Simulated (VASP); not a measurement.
Computed with TPSS meta-GGA, VASP's PBE PAW potentials (set 64) (plane waves; VASP).

The input files of a VASP run:

INCAR:
```
ALGO=Normal
EDIFF=1E-6
EDIFFG=-0.01
ENCUT=520
IBRION=2
ISIF=3
ISMEAR=1
LASPH=.True.
LCHARG=.False.
LMAXMIX=6
LMIXTAU=.True.
LREAL=.False.
LWAVE=.False.
METAGGA=TPSS
NELM=100
NSW=60
PREC=Accurate
SIGMA=0.1
SYSTEM=TaC
```

### KPOINTS
```
Regular mesh
0
Gamma
13 13 13
```

### POSCAR
```
TaC
1
    0.0000000000     2.2300000000     2.2300000000
    2.2300000000     0.0000000000     2.2300000000
    2.2300000000     2.2300000000     0.0000000000
Ta C
1 1
Direct
  0.0000000000   0.0000000000   0.0000000000
  0.5000000000   0.5000000000   0.5000000000
```

POTCAR, in this order: Ta_pv C (PBE.64 set). Program: vasp_std.

Output

**OSZICAR**
```
       N       E                     dE             d eps       ncg     rms          rms(c)
DAV:   1     0.136877346779E+03    0.13688E+03   -0.10190E+04  1984   0.181E+03
DAV:   2    -0.165966978833E+01   -0.13854E+03   -0.13103E+03  2192   0.489E+02
DAV:   3    -0.118227454637E+02   -0.10163E+02   -0.95834E+01  3226   0.117E+02
DAV:   4    -0.122253024980E+02   -0.40256E+00   -0.39036E+00  2962   0.206E+01
DAV:   5    -0.122413214656E+02   -0.16019E-01   -0.15627E-01  3184   0.328E+00    0.229E+01
DAV:   6    -0.250686247147E+02   -0.12827E+02   -0.34339E+01  1971   0.687E+01    0.135E+01
DAV:   7    -0.248587049304E+02    0.20992E+00   -0.16939E+00  2130   0.137E+01    0.614E+00
DAV:   8    -0.251970743655E+02   -0.33837E+00   -0.26537E-01  2031   0.616E+00    0.160E+00
DAV:   9    -0.252626575811E+02   -0.65583E-01   -0.19786E-01  1975   0.440E+00    0.394E-01
DAV:  10    -0.252949515529E+02   -0.32294E-01   -0.20721E-02  1917   0.214E+00    0.301E-01
DAV:  11    -0.253071243440E+02   -0.12173E-01   -0.68450E-03  2040   0.786E-01    0.188E-01
DAV:  12    -0.253078058684E+02   -0.68152E-03   -0.94487E-04  2000   0.404E-01    0.573E-02
DAV:  13    -0.253077947514E+02    0.11117E-04   -0.16364E-04  2073   0.153E-01    0.115E-02
DAV:  14    -0.253079263432E+02   -0.13159E-03   -0.42271E-05  1963   0.816E-02    0.562E-03
DAV:  15    -0.253079299766E+02   -0.36334E-05   -0.44442E-06  1940   0.260E-02    0.151E-03
DAV:  16    -0.253079319353E+02   -0.19587E-05   -0.55895E-07  1002   0.100E-02    0.677E-04
DAV:  17    -0.253079313670E+02    0.56835E-06   -0.79061E-08   963   0.409E-03
   1 F= -.25307931E+02 E0= -.25307752E+02  d E =-.253079E+02
       N       E                     dE             d eps       ncg     rms          rms(c)
DAV:   1    -0.253377588474E+02   -0.29827E-01   -0.15858E+00  1869   0.182E+01    0.251E+00
DAV:   2    -0.253089633956E+02    0.28795E-01   -0.57756E-02  1914   0.307E+00    0.101E+00
DAV:   3    -0.253003315149E+02    0.86319E-02   -0.26201E-02  1974   0.139E+00    0.207E-01
DAV:   4    -0.253007046097E+02   -0.37309E-03   -0.24039E-03  2302   0.674E-01    0.126E-01
DAV:   5    -0.253006380787E+02    0.66531E-04   -0.70659E-04  2034   0.249E-01    0.574E-02
DAV:   6    -0.253007214269E+02   -0.83348E-04   -0.33351E-04  1878   0.230E-01    0.162E-02
DAV:   7    -0.253008518096E+02   -0.13038E-03   -0.92802E-05  1928   0.971E-02    0.834E-03
DAV:   8    -0.253008492102E+02    0.25995E-05   -0.84308E-06  2069   0.296E-02    0.651E-03
DAV:   9    -0.253008548902E+02   -0.56800E-05   -0.11678E-06  1107   0.140E-02    0.141E-03
DAV:  10    -0.253008546135E+02    0.27676E-06   -0.14064E-07   951   0.417E-03
   2 F= -.25300855E+02 E0= -.25300676E+02  d E =0.707675E-02
       N       E                     dE             d eps       ncg     rms          rms(c)
DAV:   1    -0.253273191554E+02   -0.26464E-01   -0.76418E-01  1863   0.125E+01    0.175E+00
DAV:   2    -0.253135913269E+02    0.13728E-01   -0.26460E-02  1901   0.214E+00    0.713E-01
DAV:   3    -0.253090978403E+02    0.44935E-02   -0.13030E-02  1968   0.103E+00    0.123E-01
DAV:   4    -0.253094436356E+02   -0.34580E-03   -0.99998E-04  2283   0.432E-01    0.925E-02
DAV:   5    -0.253094225705E+02    0.21065E-04   -0.38022E-04  2040   0.175E-01    0.401E-02
DAV:   6    -0.253094866203E+02   -0.64050E-04   -0.14456E-04  1884   0.153E-01    0.107E-02
DAV:   7    -0.253095308995E+02   -0.44279E-04   -0.44933E-05  1938   0.657E-02    0.652E-03
DAV:   8    -0.253095338786E+02   -0.29791E-05   -0.42752E-06  1956   0.212E-02    0.540E-03
DAV:   9    -0.253095327691E+02    0.11096E-05   -0.61710E-07   942   0.987E-03    0.981E-04
DAV:  10    -0.253095331304E+02   -0.36134E-06   -0.82105E-08   942   0.328E-03
   3 F= -.25309533E+02 E0= -.25309354E+02  d E =-.160176E-02
```

OUTCAR:
```
------------------------ aborting loop because EDIFF is reached ----------------------------------------
  FORCE on cell =-STRESS in cart. coord.  units (eV):
  Direction    XX          YY          ZZ          XY          YZ          ZX
  --------------------------------------------------------------------------------------
  Total       -0.0007852     -0.0007852     -0.0007852      0.0000000      0.0000000      0.0000000
  in kB       -0.0562473     -0.0562473     -0.0562473      0.0000000      0.0000000      0.0000000
  external PRESSURE =      -0.0562473 kB  Pullay stress =       0.0000000 kB
  volume of cell :       22.37
      direct lattice vectors                 reciprocal lattice vectors
     0.000000000  2.236241433  2.236241433    -0.223589454  0.223589454  0.223589454
     2.236241433 -0.000000000  2.236241433     0.223589454 -0.223589454  0.223589454
     2.236241433  2.236241433  0.000000000     0.223589454  0.223589454 -0.223589454
 POSITION                                       TOTAL-FORCE (eV/Angst)
 -----------------------------------------------------------------------------------
      0.00000     -0.00000      0.00000         0.000000      0.000000      0.000000
      2.23624      2.23624      2.23624         0.000000      0.000000     -0.000000
 -----------------------------------------------------------------------------------
    total drift:                                0.000000     -0.000000      0.000000
  FREE ENERGIE OF THE ION-ELECTRON SYSTEM (eV)
  ---------------------------------------------------
  free  energy   TOTEN  =       -25.3095331304 eV

  energy  without entropy=      -25.3089949950  energy(sigma->0) =      -25.30935375

 reached required accuracy - stopping structural energy minimisation
```
(Selected blocks of OUTCAR.)

File CONTCAR:
```
TaC
   1.00000000000000
     0.0000000000000000    2.2362414333046226    2.2362414333046226
     2.2362414333046226   -0.0000000000000000    2.2362414333046226
     2.2362414333046226    2.2362414333046226    0.0000000000000000
  Ta              C
     1     1
Direct
     0.0000000000000000    0.0000000000000000    0.0000000000000000
     0.5000000000000000    0.5000000000000000    0.5000000000000000
```

The compound is TaC in the rock salt structure. This run relaxes it. Symmetry was kept, so distortions that lower it aren't found. The electron count is odd and the run is not spin-polarised, which forces a metal.
